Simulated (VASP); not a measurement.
# Sn3PbS (Pm-3m) in VASP: single point with PBE

Aim: the single point of Sn3PbS with PBE.

Everything below comes from runs of VASP 6.6.1. Logs are shortened: lines on timing, memory, paths and dates and some standing lists are left out, and cuts for length are marked.

### 1 The cell of the first run

It takes space group Pm-3m (No. 221, cubic). The conventional cell has a = 5.409 Å, b = 5.409 Å, c = 5.409 Å, α = 90.00°, β = 90.00°, γ = 90.00°. Within 5.0 Å of Pb (site symmetry m-3m) lie 12 Sn at 3.83 Å and 8 S at 4.68 Å. S (site symmetry m-3m) has 6 Sn at 2.70 Å within 3.6 Å. Within 3.6 Å of Sn (site symmetry 4/mmm) lie 2 S at 2.70 Å.

### 2 Single point, PBE

The input, INCAR:

```
SYSTEM = Sn3PbS
ALGO     = Normal         ! electronic algorithm
EDIFF    = 1E-6           ! SCF threshold, eV
ENCUT    = 500            ! plane-wave cutoff, eV
GGA      = PE             ! functional
GGA_COMPAT= .FALSE.      
ISIF     = 2              ! what is computed and relaxed
ISMEAR   = 0              ! smearing method
LASPH    = .TRUE.         ! aspherical terms in the spheres
LCHARG   = .TRUE.         ! write CHGCAR
LELF     = .TRUE.         ! ELF
LREAL    = .FALSE.        ! projectors in reciprocal space
LVHAR    = .TRUE.       
LWAVE    = .FALSE.        ! write WAVECAR
NBANDS   = 39             ! bands
NELM     = 120            ! most SCF steps
PREC     = Accurate       ! precision mode
SIGMA    = 0.05           ! smearing width, eV
```

The input, KPOINTS:

```
k-points
0
G
  4 4 4
  0 0 0
```

The input, POSCAR:

```
Sn3PbS
1.0
    5.4093669786      0.0000000000      0.0000000000
    0.0000000000      5.4093669786      0.0000000000
    0.0000000000      0.0000000000      5.4093669786
Pb S Sn
1 1 3
Direct
    0.0000000000      0.0000000000      0.0000000000
    0.5000000000      0.5000000000      0.5000000000
    0.5000000000      0.5000000000      0.0000000000
    0.5000000000      0.0000000000      0.5000000000
    0.0000000000      0.5000000000      0.5000000000
```

Potentials or basis: VASP PAW PBE potentials, release 64 (Pb_d, S, Sn_d).

Command:

```
> cat potpaw_PBE.64/Pb_d/POTCAR potpaw_PBE.64/S/POTCAR potpaw_PBE.64/Sn_d/POTCAR > POTCAR
> mpirun -np 1 vasp_std > vasp.out
```

OUTCAR:

```text
SYSTEM = Sn3PbS
   EDIFF = 1E-6
   ENCUT = 500
   GGA = PE
   ISIF = 2
   ISMEAR = 0
   LASPH = .TRUE.
   LREAL = .FALSE.
   NELM = 120
   PREC = Accurate

 ion  position               nearest neighbor table
   1  0.000  0.000  0.000-   3 3.83   4 3.83   5 3.83   4 3.83   5 3.83   3 3.83   5 3.83   5 3.83
                             3 3.83   4 3.83   4 3.83   3 3.83
   2  0.500  0.500  0.500-   3 2.70   4 2.70   5 2.70   3 2.70   4 2.70   5 2.70
   3  0.500  0.500  0.000-   2 2.70   2 2.70   1 3.83   1 3.83   1 3.83   1 3.83
   4  0.500  0.000  0.500-   2 2.70   2 2.70   1 3.83   1 3.83   1 3.83   1 3.83
   5  0.000  0.500  0.500-   2 2.70   2 2.70   1 3.83   1 3.83   1 3.83   1 3.83

  LATTYP: Found a simple cubic cell.
 ALAT       =     5.4093669786

  Lattice vectors:

 A1 = (   5.4093669786,   0.0000000000,   0.0000000000)
 A2 = (   0.0000000000,   5.4093669786,   0.0000000000)
 A3 = (   0.0000000000,   0.0000000000,   5.4093669786)

Analysis of symmetry for initial positions (statically):
=====================================================================
 Subroutine PRICEL returns:
 Original cell was already a primitive cell.

 Routine SETGRP: Setting up the symmetry group for a
 simple cubic supercell.

 Subroutine GETGRP returns: Found 48 space group operations
 (whereof 48 operations were pure point group operations)
 out of a pool of 48 trial point group operations.

The static configuration has the point symmetry O_h .

Analysis of symmetry for dynamics (positions and initial velocities):
=====================================================================
 Subroutine PRICEL returns:
 Original cell was already a primitive cell.

 Routine SETGRP: Setting up the symmetry group for a
 simple cubic supercell.

 Subroutine GETGRP returns: Found 48 space group operations
 (whereof 48 operations were pure point group operations)
 out of a pool of 48 trial point group operations.

The dynamic configuration has the point symmetry O_h .

 Subroutine INISYM returns: Found 48 space group operations
 (whereof 48 operations are pure point group operations),
 and found     1 'primitive' translations

----------------------------------------------------------------------------------------

                                     Primitive cell

  volume of cell :     158.2848

  direct lattice vectors                    reciprocal lattice vectors
     5.409366979  0.000000000  0.000000000     0.184864514  0.000000000  0.000000000
     0.000000000  5.409366979  0.000000000     0.000000000  0.184864514  0.000000000
     0.000000000  0.000000000  5.409366979     0.000000000  0.000000000  0.184864514

  length of vectors
     5.409366979  5.409366979  5.409366979     0.184864514  0.184864514  0.184864514

  position of ions in fractional coordinates (direct lattice)
     0.000000000  0.000000000  0.000000000
     0.500000000  0.500000000  0.500000000
     0.500000000  0.500000000  0.000000000
     0.500000000  0.000000000  0.500000000
     0.000000000  0.500000000  0.500000000

  ion indices of the primitive-cell ions
   primitive index   ion index
                 1           1
                 2           2
                 3           3
                 4           4
                 5           5

----------------------------------------------------------------------------------------

 KPOINTS: k-points

Automatic generation of k-mesh.
 Grid dimensions read from file:
 generate k-points for:    4    4    4

 Generating k-lattice:

  Cartesian coordinates                     Fractional coordinates (reciprocal lattice)
     0.046216129  0.000000000  0.000000000     0.250000000  0.000000000  0.000000000
     0.000000000  0.046216129  0.000000000     0.000000000  0.250000000  0.000000000
     0.000000000  0.000000000  0.046216129     0.000000000  0.000000000  0.250000000

  Length of vectors
     0.046216129  0.046216129  0.046216129

  Shift w.r.t. Gamma in fractional coordinates (k-lattice)
     0.000000000  0.000000000  0.000000000

 Subroutine IBZKPT returns following result:
 ===========================================

 Found     10 irreducible k-points:

 Following reciprocal coordinates:
            Coordinates               Weight
  0.000000  0.000000  0.000000      1.000000
  0.250000  0.000000  0.000000      6.000000
  0.500000  0.000000  0.000000      3.000000
  0.250000  0.250000  0.000000     12.000000
  0.500000  0.250000  0.000000     12.000000
  0.500000  0.500000  0.000000      3.000000
  0.250000  0.250000  0.250000      8.000000
  0.500000  0.250000  0.250000     12.000000
  0.500000  0.500000  0.250000      6.000000
  0.500000  0.500000  0.500000      1.000000
   k-points           NKPTS =     10   k-points in BZ     NKDIM =     10   number of bands    NBANDS=     39
   number of dos      NEDOS =    301   number of ions     NIONS =      5
   total plane-waves  NPLWV =  64000
   dimension x,y,z NGX =    40 NGY =   40 NGZ =   40
   dimension x,y,z NGXF=    80 NGYF=   80 NGZF=   80
   ions per type =               1   1   3
   NGX,Y,Z   is equivalent  to a cutoff of  12.29, 12.29, 12.29 a.u.
   NGXF,Y,Z  is equivalent  to a cutoff of  24.59, 24.59, 24.59 a.u.
 SYSTEM =  Sn3PbS
   PREC   = accura    normal or accurate (medium, high low for compatibility)
   ISTART =      0    job   : 0-new  1-cont  2-samecut
   ICHARG =      2    charge: 1-file 2-atom 10-const
   ISPIN  =      1    spin polarized calculation?
   LNONCOLLINEAR =      F non collinear calculations
   LSORBIT =      F    spin-orbit coupling
   LASPH  =      T    aspherical Exc in radial PAW
   ENCUT  =  500.0 eV  36.75 Ry    6.06 a.u.   9.86  9.86  9.86*2*pi/ulx,y,z
   NELM   =    120;   NELMIN=  2; NELMDL= -5     # of ELM steps
   EDIFF  = 0.1E-05   stopping-criterion for ELM
   LREAL  =      F    real-space projection
   EDIFFG = 0.1E-04   stopping-criterion for IOM
   NSW    =      0    number of steps for IOM
   IBRION =     -1    ionic relax: 0-MD 1-quasi-New 2-CG
   NFREE  =      0    steps in history (QN), initial steepest desc. (CG)
   ISIF   =      2    stress and relaxation
   ISYM   =      2    0-nonsym 1-usesym 2-fastsym
   POTIM  = 0.5000    time-step for ionic-motion
   TEBEG  =    0.0;   TEEND  =   0.0 temperature during run
   PSTRESS=    0.0 pullay stress
   NELECT =      62.0000    total number of electrons
   NUPDOWN=      -1.0000    fix difference up-down
   EMIN   =  10.00;   EMAX   =-10.00  energy-range for DOS
   EFERMI =   0.00;   METHOD = LEGACY
   ISMEAR =     0;   SIGMA  =   0.05  broadening in eV -4-tet -1-fermi 0-gaus
   EFERMI_NEDOS =   21; number of points for ismear=-14 and -15
   IALGO  =     38    algorithm
   IMIX   =      4    mixing-type and parameters
     AMIX     =   0.40;   BMIX     =  1.00
     AMIX_MAG =   1.60;   BMIX_MAG =  1.00
  volume/ion in A,a.u.               =      31.66       213.63
  Fermi-wavevector in a.u.,A,eV,Ry     =   1.197822  2.263555 19.521333  1.434778
  Thomas-Fermi vector in A             =   2.333727
   LORBIT       =      0    0 simple, 1 ext, 2 COOP (PROOUT), +10 PAW based schemes
   GGA     = PE    functional components
   LHFCALC =     F    Hartree Fock is set to
   AEXX    =    0.0000 exact exchange contribution
   IVDW    =     0    specifies the selected vdW correction
   LEPSILON=     F    determine dielectric tensor
   LRPA    =     F    only Hartree local field effects (RPA)
 non-spin polarized calculation
 Gauss-broadening in eV      SIGMA  =   0.05
  energy-cutoff  :      500.00
  volume of cell :      158.28
 maximum number of plane-waves:      4068
 NGX is ok and might be reduce to    40
   NGX = 19   NGY = 19   NGZ = 19

 number of electron      62.0000020 magnetization

 Free energy of the ion-electron system (eV)
  ---------------------------------------------------
  ext. energy  EPLUGINS =         0.00000000
  ---------------------------------------------------
  free energy    TOTEN  =       -18.35177492 eV

  energy without entropy =      -18.34826856  energy(sigma->0) =      -18.35002174

 E-fermi :   5.5276     XC(G=0):  -9.3182

 val. band max:        5.5215849528   @ k =   0.5000   0.5000   0.0000
 cond. band min:       5.6454382086   @ k =   0.5000   0.2500   0.0000
 fundamental gap:      0.1238532558
 Fermi energy:         5.5276484647

 k-point     1 :       0.0000    0.0000    0.0000
  band No.  band energies     occupation
      1     -16.1268      2.00000
      2     -16.0467      2.00000
      3     -16.0467      2.00000
      4     -16.0467      2.00000
      5     -16.0246      2.00000
      6     -16.0246      2.00000
[... 31 lines left out ...]
     38       9.9484      0.00000
     39       9.9484      0.00000

 k-point     2 :       0.2500    0.0000    0.0000
  band No.  band energies     occupation
      1     -16.1124      2.00000
      2     -16.0462      2.00000
      3     -16.0373      2.00000
      4     -16.0373      2.00000
      5     -16.0333      2.00000
      6     -16.0245      2.00000
[... 31 lines left out ...]
     38       9.9831      0.00000
     39      10.1357      0.00000

 k-point     3 :       0.5000    0.0000    0.0000
  band No.  band energies     occupation
      1     -16.0929      2.00000
      2     -16.0470      2.00000
      3     -16.0456      2.00000
      4     -16.0244      2.00000
      5     -16.0144      2.00000
      6     -16.0144      2.00000
[... 31 lines left out ...]
     38       8.3601      0.00000
     39      10.4072      0.00000

 k-point     4 :       0.2500    0.2500    0.0000
  band No.  band energies     occupation
      1     -16.0994      2.00000
      2     -16.0389      2.00000
      3     -16.0370      2.00000
      4     -16.0352      2.00000
      5     -16.0349      2.00000
      6     -16.0259      2.00000
[... 31 lines left out ...]
     38       9.9507      0.00000
     39      10.1430      0.00000
[... 166 lines left out ...]
     38       8.8658      0.00000
     39       9.7846      0.00000

 k-point     9 :       0.5000    0.5000    0.2500
  band No.  band energies     occupation
      1     -16.0583      2.00000
      2     -16.0554      2.00000
      3     -16.0554      2.00000
      4     -16.0173      2.00000
      5     -16.0173      2.00000
      6     -16.0164      2.00000
[... 31 lines left out ...]
     38       9.6294      0.00000
     39       9.6624      0.00000

 k-point    10 :       0.5000    0.5000    0.5000
  band No.  band energies     occupation
      1     -16.0581      2.00000
      2     -16.0581      2.00000
      3     -16.0581      2.00000
      4     -16.0185      2.00000
      5     -16.0185      2.00000
      6     -16.0185      2.00000
[... 31 lines left out ...]
     38       9.3939      0.00000
     39       9.3939      0.00000

------------------------ aborting loop because EDIFF is reached ----------------------------------------

  FORCE on cell =-STRESS in cart. coord.  units (eV):
  Direction    XX          YY          ZZ          XY          YZ          ZX
  --------------------------------------------------------------------------------------
  -------------------------------------------------------------------------------------
  Total       -0.2604393     -0.2604393     -0.2604393      0.0000000     -0.0000000      0.0000000
  in kB       -2.6361964     -2.6361964     -2.6361964      0.0000000     -0.0000000      0.0000000
  external PRESSURE =      -2.6361964 kB  Pullay stress =       0.0000000 kB

 VOLUME and BASIS-vectors are now :
 -----------------------------------------------------------------------------
  energy-cutoff  :      500.00
  volume of cell :      158.28
      direct lattice vectors                 reciprocal lattice vectors
     5.409366979  0.000000000  0.000000000     0.184864514  0.000000000  0.000000000
     0.000000000  5.409366979  0.000000000     0.000000000  0.184864514  0.000000000
     0.000000000  0.000000000  5.409366979     0.000000000  0.000000000  0.184864514

 POSITION                                       TOTAL-FORCE (eV/Angst)
 -----------------------------------------------------------------------------------
      0.00000      0.00000      0.00000         0.000000      0.000000      0.000000
      2.70468      2.70468      2.70468         0.000000      0.000000      0.000000
      2.70468      2.70468      0.00000         0.000000      0.000000      0.000000
      2.70468      0.00000      2.70468         0.000000      0.000000      0.000000
      0.00000      2.70468      2.70468         0.000000      0.000000      0.000000
 -----------------------------------------------------------------------------------
    total drift:                               -0.000000     -0.000000     -0.000000

  FREE ENERGIE OF THE ION-ELECTRON SYSTEM (eV)
  ---------------------------------------------------
  free  energy   TOTEN  =       -18.3517749208 eV

  energy  without entropy=      -18.3482685552  energy(sigma->0) =      -18.35002174
```

Run time: 47 s. Hardware: 1 thread of Intel Xeon (Emerald Rapids), shared host; peak memory 0.27 GiB.

Results:

```yaml
Free_energy: -18.3518 eV
Pressure: -0.3 GPa
Band_gap_on_the_k_mesh: zero (bands 31 and 32 overlap by 0.24 eV)
```

Caveat: semilocal functionals underestimate gaps, and a narrow one can read as zero; spin-orbit coupling is left out, which moves the levels of the heavy elements.

The gap in the log of VASP goes by the Fermi energy; the results here count the filled bands.